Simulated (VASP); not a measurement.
# SrCd (Pm-3m) in VASP: notebook

SrCd is run at these levels: r2SCAN; tasks: single point.

All numbers are computed with VASP 6.6.1; they aren't measurements. Logs are shortened: lines on timing, memory, paths and dates and some standing lists are left out, and cuts for length are marked.

## 1. The cell of the first run

Symmetry: Pm-3m, No. 221, cubic system. Conventional cell: a = 4.003 Å, b = 4.003 Å, c = 4.003 Å, α = 90.00°, β = 90.00°, γ = 90.00°. Sr (site symmetry m-3m) has 8 Cd at 3.47 Å and 6 Sr at 4.00 Å within 4.6 Å. Cd (site symmetry m-3m) has 8 Sr at 3.47 Å and 6 Cd at 4.00 Å within 4.6 Å.

## 2. Single point, r2SCAN

The input, POSCAR:

```
SrCd
1.0
    4.0030019132      0.0000000000      0.0000000000
    0.0000000000      4.0030019132      0.0000000000
    0.0000000000      0.0000000000      4.0030019132
Sr Cd
1 1
Direct
    0.0000000000      0.0000000000      0.0000000000
    0.5000000000      0.5000000000      0.5000000000
```

The input, INCAR.step1:

```
SYSTEM = SrCd
PREC = Accurate ; ENCUT = 520
ISMEAR = 0 ; SIGMA = 0.05
LREAL = .FALSE. ; LASPH = .TRUE.
NELM = 60 ; NBANDS = 18
GGA = PE ; ALGO = Normal
EDIFF = 1E-4 ; LWAVE = .TRUE.
LCHARG = .FALSE.
```

The input, INCAR.step2:

```
SYSTEM = SrCd
PREC = Accurate ; ENCUT = 520
EDIFF = 1E-6 ; ISMEAR = 0
SIGMA = 0.05 ; LREAL = .FALSE.
LASPH = .TRUE. ; NELM = 60
ALGO = Normal ; ISIF = 2
LWAVE = .FALSE. ; LCHARG = .FALSE.
METAGGA = R2SCAN ; LMIXTAU = .TRUE.
NBANDS = 18 ; ISTART = 1
```

The input, KPOINTS:

```
Automatic mesh
0
G
  8 8 8
  0 0 0
```

Potentials or basis: VASP PAW PBE potentials, release 64 (Sr_sv, Cd).

Launch:

```bash
$ cat potpaw_PBE.64/Sr_sv/POTCAR potpaw_PBE.64/Cd/POTCAR > POTCAR
$ cp INCAR.step1 INCAR
$ mpirun -np 1 vasp_std > vasp.out
$ cp INCAR.step2 INCAR
$ mpirun -np 1 vasp_std > vasp.out
```

OUTCAR:

```text
SYSTEM = SrCd
   PREC = Accurate
   ENCUT = 520
   EDIFF = 1E-6
   ISMEAR = 0
   LREAL = .FALSE.
   LASPH = .TRUE.
   NELM = 60
   ISIF = 2
   METAGGA = R2SCAN
   ISTART = 1

 ion  position               nearest neighbor table
   1  0.000  0.000  0.000-   2 3.47   2 3.47   2 3.47   2 3.47   2 3.47   2 3.47   2 3.47   2 3.47

   2  0.500  0.500  0.500-   1 3.47   1 3.47   1 3.47   1 3.47   1 3.47   1 3.47   1 3.47   1 3.47

  LATTYP: Found a simple cubic cell.
 ALAT       =     4.0030019132

  Lattice vectors:

 A1 = (   4.0030019132,   0.0000000000,   0.0000000000)
 A2 = (   0.0000000000,   4.0030019132,   0.0000000000)
 A3 = (   0.0000000000,   0.0000000000,   4.0030019132)

Analysis of symmetry for initial positions (statically):
=====================================================================
 Subroutine PRICEL returns:
 Original cell was already a primitive cell.

 Routine SETGRP: Setting up the symmetry group for a
 simple cubic supercell.

 Subroutine GETGRP returns: Found 48 space group operations
 (whereof 48 operations were pure point group operations)
 out of a pool of 48 trial point group operations.

The static configuration has the point symmetry O_h .

Analysis of symmetry for dynamics (positions and initial velocities):
=====================================================================
 Subroutine PRICEL returns:
 Original cell was already a primitive cell.

 Routine SETGRP: Setting up the symmetry group for a
 simple cubic supercell.

 Subroutine GETGRP returns: Found 48 space group operations
 (whereof 48 operations were pure point group operations)
 out of a pool of 48 trial point group operations.

The dynamic configuration has the point symmetry O_h .

 Subroutine INISYM returns: Found 48 space group operations
 (whereof 48 operations are pure point group operations),
 and found     1 'primitive' translations

----------------------------------------------------------------------------------------

                                     Primitive cell

  volume of cell :      64.1442

  direct lattice vectors                    reciprocal lattice vectors
     4.003001913  0.000000000  0.000000000     0.249812521  0.000000000  0.000000000
     0.000000000  4.003001913  0.000000000     0.000000000  0.249812521  0.000000000
     0.000000000  0.000000000  4.003001913     0.000000000  0.000000000  0.249812521

  length of vectors
     4.003001913  4.003001913  4.003001913     0.249812521  0.249812521  0.249812521

  position of ions in fractional coordinates (direct lattice)
     0.000000000  0.000000000  0.000000000
     0.500000000  0.500000000  0.500000000

  ion indices of the primitive-cell ions
   primitive index   ion index
                 1           1
                 2           2

----------------------------------------------------------------------------------------

 KPOINTS: Automatic mesh

Automatic generation of k-mesh.
 Grid dimensions read from file:
 generate k-points for:    8    8    8

 Generating k-lattice:

  Cartesian coordinates                     Fractional coordinates (reciprocal lattice)
     0.031226565  0.000000000  0.000000000     0.125000000  0.000000000  0.000000000
     0.000000000  0.031226565  0.000000000     0.000000000  0.125000000  0.000000000
     0.000000000  0.000000000  0.031226565     0.000000000  0.000000000  0.125000000

  Length of vectors
     0.031226565  0.031226565  0.031226565

  Shift w.r.t. Gamma in fractional coordinates (k-lattice)
     0.000000000  0.000000000  0.000000000

 Subroutine IBZKPT returns following result:
 ===========================================

 Found     35 irreducible k-points:

 Following reciprocal coordinates:
            Coordinates               Weight
  0.000000  0.000000  0.000000      1.000000
  0.125000  0.000000  0.000000      6.000000
  0.250000  0.000000  0.000000      6.000000
  0.375000  0.000000  0.000000      6.000000
  0.500000  0.000000  0.000000      3.000000
  0.125000  0.125000  0.000000     12.000000
[... 16 lines left out ...]
  0.375000  0.375000  0.125000     24.000000
  0.500000  0.375000  0.125000     24.000000
 [... further k-points ...]
   k-points           NKPTS =     35   k-points in BZ     NKDIM =     35   number of bands    NBANDS=     18
   number of dos      NEDOS =    301   number of ions     NIONS =      2
   total plane-waves  NPLWV =  27000
   dimension x,y,z NGX =    30 NGY =   30 NGZ =   30
   dimension x,y,z NGXF=    60 NGYF=   60 NGZF=   60
   ions per type =               1   1
   NGX,Y,Z   is equivalent  to a cutoff of  12.46, 12.46, 12.46 a.u.
   NGXF,Y,Z  is equivalent  to a cutoff of  24.92, 24.92, 24.92 a.u.
 SYSTEM =  SrCd
   PREC   = accura    normal or accurate (medium, high low for compatibility)
   ISTART =      1    job   : 0-new  1-cont  2-samecut
   ICHARG =      0    charge: 1-file 2-atom 10-const
   ISPIN  =      1    spin polarized calculation?
   LNONCOLLINEAR =      F non collinear calculations
   LSORBIT =      F    spin-orbit coupling
   LASPH  =      T    aspherical Exc in radial PAW
   ENCUT  =  520.0 eV  38.22 Ry    6.18 a.u.   7.44  7.44  7.44*2*pi/ulx,y,z
   NELM   =     60;   NELMIN=  2; NELMDL=  0     # of ELM steps
   EDIFF  = 0.1E-05   stopping-criterion for ELM
   LREAL  =      F    real-space projection
   EDIFFG = 0.1E-04   stopping-criterion for IOM
   NSW    =      0    number of steps for IOM
   IBRION =     -1    ionic relax: 0-MD 1-quasi-New 2-CG
   NFREE  =      0    steps in history (QN), initial steepest desc. (CG)
   ISIF   =      2    stress and relaxation
   ISYM   =      2    0-nonsym 1-usesym 2-fastsym
   POTIM  = 0.5000    time-step for ionic-motion
   TEBEG  =    0.0;   TEEND  =   0.0 temperature during run
   PSTRESS=    0.0 pullay stress
   NELECT =      22.0000    total number of electrons
   NUPDOWN=      -1.0000    fix difference up-down
   EMIN   =  10.00;   EMAX   =-10.00  energy-range for DOS
   EFERMI =   0.00;   METHOD = LEGACY
   ISMEAR =     0;   SIGMA  =   0.05  broadening in eV -4-tet -1-fermi 0-gaus
   EFERMI_NEDOS =   21; number of points for ismear=-14 and -15
   IALGO  =     38    algorithm
   IMIX   =      4    mixing-type and parameters
     AMIX     =   0.40;   BMIX     =  1.00
     AMIX_MAG =   1.60;   BMIX_MAG =  1.00
  volume/ion in A,a.u.               =      32.07       216.43
  Fermi-wavevector in a.u.,A,eV,Ry     =   1.145944  2.165519 17.866992  1.313187
  Thomas-Fermi vector in A             =   2.282630
   LORBIT       =      0    0 simple, 1 ext, 2 COOP (PROOUT), +10 PAW based schemes
   METAGGA = R2SCAN    functional components
   LHFCALC =     F    Hartree Fock is set to
   AEXX    =    0.0000 exact exchange contribution
   IVDW    =     0    specifies the selected vdW correction
   LEPSILON=     F    determine dielectric tensor
   LRPA    =     F    only Hartree local field effects (RPA)
 non-spin polarized calculation
 Gauss-broadening in eV      SIGMA  =   0.05
  energy-cutoff  :      520.00
  volume of cell :       64.14
 maximum number of plane-waves:      1751
 NGX is ok and might be reduce to    30
   NGX = 15   NGY = 15   NGZ = 15

 number of electron      21.9999998 magnetization

 Free energy of the ion-electron system (eV)
  ---------------------------------------------------
  ext. energy  EPLUGINS =         0.00000000
  ---------------------------------------------------
  free energy    TOTEN  =       -35.89294743 eV

  energy without entropy =      -35.89121079  energy(sigma->0) =      -35.89207911

 E-fermi :   2.3413     XC(G=0):  -9.7203

 val. band max:        2.2870080125   @ k =   0.3750   0.3750   0.1250
 cond. band min:       2.3767934591   @ k =   0.3750   0.3750   0.0000
 fundamental gap:      0.0897854466
 Fermi energy:         2.3413487328

 k-point     1 :       0.0000    0.0000    0.0000
  band No.  band energies     occupation
      1     -34.9530      2.00000
      2     -16.2758      2.00000
      3     -16.2758      2.00000
      4     -16.2758      2.00000
      5      -6.7581      2.00000
      6      -6.7581      2.00000
[... 10 lines left out ...]
     17       7.9048      0.00000
     18       7.9048      0.00000

 k-point     2 :       0.1250    0.0000    0.0000
  band No.  band energies     occupation
      1     -34.9512      2.00000
      2     -16.3097      2.00000
      3     -16.2733      2.00000
      4     -16.2733      2.00000
      5      -6.7539      2.00000
      6      -6.7307      2.00000
[... 10 lines left out ...]
     17       8.4892      0.00000
     18       8.4892      0.00000

 k-point     3 :       0.2500    0.0000    0.0000
  band No.  band energies     occupation
      1     -34.9470      2.00000
      2     -16.3899      2.00000
      3     -16.2672      2.00000
      4     -16.2672      2.00000
      5      -6.7438      2.00000
      6      -6.6648      2.00000
[... 10 lines left out ...]
     17       9.5465      0.00000
     18       9.5465      0.00000

 k-point     4 :       0.3750    0.0000    0.0000
  band No.  band energies     occupation
      1     -34.9427      2.00000
      2     -16.4684      2.00000
      3     -16.2611      2.00000
      4     -16.2611      2.00000
      5      -6.7337      2.00000
      6      -6.6237      2.00000
[... 10 lines left out ...]
     17       9.9729      0.00000
     18      10.7922      0.00000

 k-point     5 :       0.5000    0.0000    0.0000
  band No.  band energies     occupation
      1     -34.9409      2.00000
      2     -16.5005      2.00000
      3     -16.2585      2.00000
      4     -16.2585      2.00000
      5      -6.7295      2.00000
      6      -6.6290      2.00000
[... 10 lines left out ...]
     17       9.6254      0.00000
     18      10.8978      0.00000

 k-point     6 :       0.1250    0.1250    0.0000
  band No.  band energies     occupation
      1     -34.9495      2.00000
      2     -16.3099      2.00000
      3     -16.3033      2.00000
      4     -16.2707      2.00000
      5      -6.7390      2.00000
      6      -6.7146      2.00000
[... 10 lines left out ...]
     17       8.2955      0.00000
     18       9.0925      0.00000

 k-point     7 :       0.2500    0.1250    0.0000
  band No.  band energies     occupation
      1     -34.9452      2.00000
      2     -16.3858      2.00000
      3     -16.2989      2.00000
      4     -16.2642      2.00000
      5      -6.7262      2.00000
      6      -6.6531      2.00000
[... 10 lines left out ...]
     17       8.8202      0.00000
     18      10.0111      0.00000

 k-point     8 :       0.3750    0.1250    0.0000
  band No.  band energies     occupation
      1     -34.9410      2.00000
      2     -16.4630      2.00000
      3     -16.2916      2.00000
      4     -16.2578      2.00000
      5      -6.7170      2.00000
      6      -6.6416      2.00000
[... 10 lines left out ...]
     17       9.6286      0.00000
     18      10.3837      0.00000
[... 229 lines left out ...]
     17       9.6303      0.00000
     18      10.3516      0.00000

 k-point    20 :       0.2500    0.2500    0.1250
  band No.  band energies     occupation
      1     -34.9394      2.00000
      2     -16.3769      2.00000
      3     -16.3655      2.00000
      4     -16.2878      2.00000
      5      -6.6723      2.00000
      6      -6.6543      2.00000
[... 10 lines left out ...]
     17       8.6708      0.00000
     18      10.1142      0.00000

 k-point    21 :       0.3750    0.2500    0.1250
  band No.  band energies     occupation
      1     -34.9352      2.00000
      2     -16.4452      2.00000
      3     -16.3607      2.00000
      4     -16.2801      2.00000
      5      -6.6844      2.00000
      6      -6.6612      2.00000
[... 10 lines left out ...]
     17       8.8363      0.00000
     18      10.0951      0.00000

 k-point    22 :       0.5000    0.2500    0.1250
  band No.  band energies     occupation
      1     -34.9335      2.00000
      2     -16.4751      2.00000
      3     -16.3567      2.00000
      4     -16.2768      2.00000
      5      -6.6970      2.00000
      6      -6.6583      2.00000
[... 10 lines left out ...]
     17       8.9539      0.00000
     18      10.0589      0.00000

 k-point    23 :       0.3750    0.3750    0.1250
  band No.  band energies     occupation
      1     -34.9312      2.00000
      2     -16.4350      2.00000
      3     -16.4295      2.00000
      4     -16.2719      2.00000
      5      -6.7168      2.00000
      6      -6.6552      2.00000
[... 10 lines left out ...]
     17       8.8106      0.00000
     18       9.5687      0.00000

 k-point    24 :       0.5000    0.3750    0.1250
  band No.  band energies     occupation
      1     -34.9295      2.00000
      2     -16.4613      2.00000
      3     -16.4269      2.00000
      4     -16.2685      2.00000
      5      -6.7303      2.00000
      6      -6.6603      2.00000
[... 10 lines left out ...]
     17       8.9565      0.00000
     18       9.7104      0.00000

 [... further k-points ...]

------------------------ aborting loop because EDIFF is reached ----------------------------------------

  FORCE on cell =-STRESS in cart. coord.  units (eV):
  Direction    XX          YY          ZZ          XY          YZ          ZX
  --------------------------------------------------------------------------------------
  -------------------------------------------------------------------------------------
  Total        0.2849388      0.2849388      0.2849388     -0.0000000     -0.0000000      0.0000000
  in kB        7.1171279      7.1171279      7.1171279     -0.0000000     -0.0000000      0.0000000
  external PRESSURE =       7.1171279 kB  Pullay stress =       0.0000000 kB

 VOLUME and BASIS-vectors are now :
 -----------------------------------------------------------------------------
  energy-cutoff  :      520.00
  volume of cell :       64.14
      direct lattice vectors                 reciprocal lattice vectors
     4.003001913  0.000000000  0.000000000     0.249812521  0.000000000  0.000000000
     0.000000000  4.003001913  0.000000000     0.000000000  0.249812521  0.000000000
     0.000000000  0.000000000  4.003001913     0.000000000  0.000000000  0.249812521

 POSITION                                       TOTAL-FORCE (eV/Angst)
 -----------------------------------------------------------------------------------
      0.00000      0.00000      0.00000         0.000000      0.000000      0.000000
      2.00150      2.00150      2.00150         0.000000      0.000000      0.000000
 -----------------------------------------------------------------------------------
    total drift:                                0.000000      0.000000      0.000000

  FREE ENERGIE OF THE ION-ELECTRON SYSTEM (eV)
  ---------------------------------------------------
  free  energy   TOTEN  =       -35.8929474347 eV

  energy  without entropy=      -35.8912107866  energy(sigma->0) =      -35.89207911
```

Run time: 89 s. Hardware: 1 thread of AMD EPYC 7R13 (Zen 3), shared host; peak memory 0.16 GiB.

Results:

* Free energy: -35.8929 eV
* Pressure: 0.7 GPa
* Band gap on the k mesh: zero (bands 11 and 12 overlap by 2.47 eV)

Caveat: the PAW data sets were made with another functional, which shifts forces and pressure a little.

## 3. Single point, r2SCAN

POSCAR is that of step 2.

The input, INCAR.step1:

```
ALGO = Normal
EDIFF = 1E-4
ENCUT = 520
GGA = PE
ISMEAR = 0
LASPH = True
LCHARG = False
LREAL = False
LWAVE = True
NBANDS = 18
NELM = 80
PREC = Accurate
SIGMA = 0.05
```

The input, INCAR.step2:

```
ALGO = Normal
EDIFF = 1E-6
ENCUT = 520
ISIF = 2
ISMEAR = 0
ISTART = 1
LASPH = True
LCHARG = True
LELF = True
LMIXTAU = True
LREAL = False
LVHAR = True
LWAVE = False
METAGGA = R2SCAN
NBANDS = 18
NELM = 80
PREC = Accurate
SIGMA = 0.05
```

The input, KPOINTS:

```
k-points
0
Gamma
  8 8 8
```

Potentials or basis: VASP PAW PBE potentials, release 64 (Sr_sv, Cd).

Launch:

```bash
$ cat potpaw_PBE.64/Sr_sv/POTCAR potpaw_PBE.64/Cd/POTCAR > POTCAR
$ cp INCAR.step1 INCAR
$ mpirun -np 1 vasp_std > vasp.out
$ cp INCAR.step2 INCAR
$ mpirun -np 1 vasp_std > vasp.out
```

It took 89 s on 1 thread of AMD EPYC 7R13 (Zen 3), shared host; peak memory 0.17 GiB.

Results (log left out):

| Property | Result |
| --- | --- |
| Free energy | -35.8929 eV |
| Pressure | 0.7 GPa |
| Band gap on the k mesh | zero (bands 11 and 12 overlap by 2.47 eV) |

Levels at points of the mesh, in eV from the Fermi level:
| k point | band 7 | band 8 | band 9 | band 10 | band 11 | band 12 | band 13 | band 14 | band 15 | band 16 |
| --- | --- | --- | --- | --- | --- | --- | --- | --- | --- | --- |
| (0.00, 0.00, 0.00) | -8.93 | -8.93 | -8.93 | -6.15 | 1.56 | 1.56 | 4.19 | 4.19 | 4.19 | 5.56 |
| (0.50, 0.00, 0.00) | -8.97 | -8.92 | -8.91 | -3.89 | -2.49 | 2.05 | 2.42 | 2.42 | 5.63 | 6.52 |
| (0.50, 0.50, 0.00) | -9.00 | -9.00 | -8.79 | -3.32 | -0.15 | -0.15 | 1.44 | 4.14 | 4.14 | 6.55 |
| (0.50, 0.50, 0.50) | -9.02 | -8.79 | -8.79 | -0.91 | -0.91 | -0.91 | -0.74 | 5.01 | 5.01 | 5.01 |

Caveat: the PAW data sets were made with another functional, which shifts forces and pressure a little.

The gap in the log of VASP goes by the Fermi energy; the results here count the filled bands.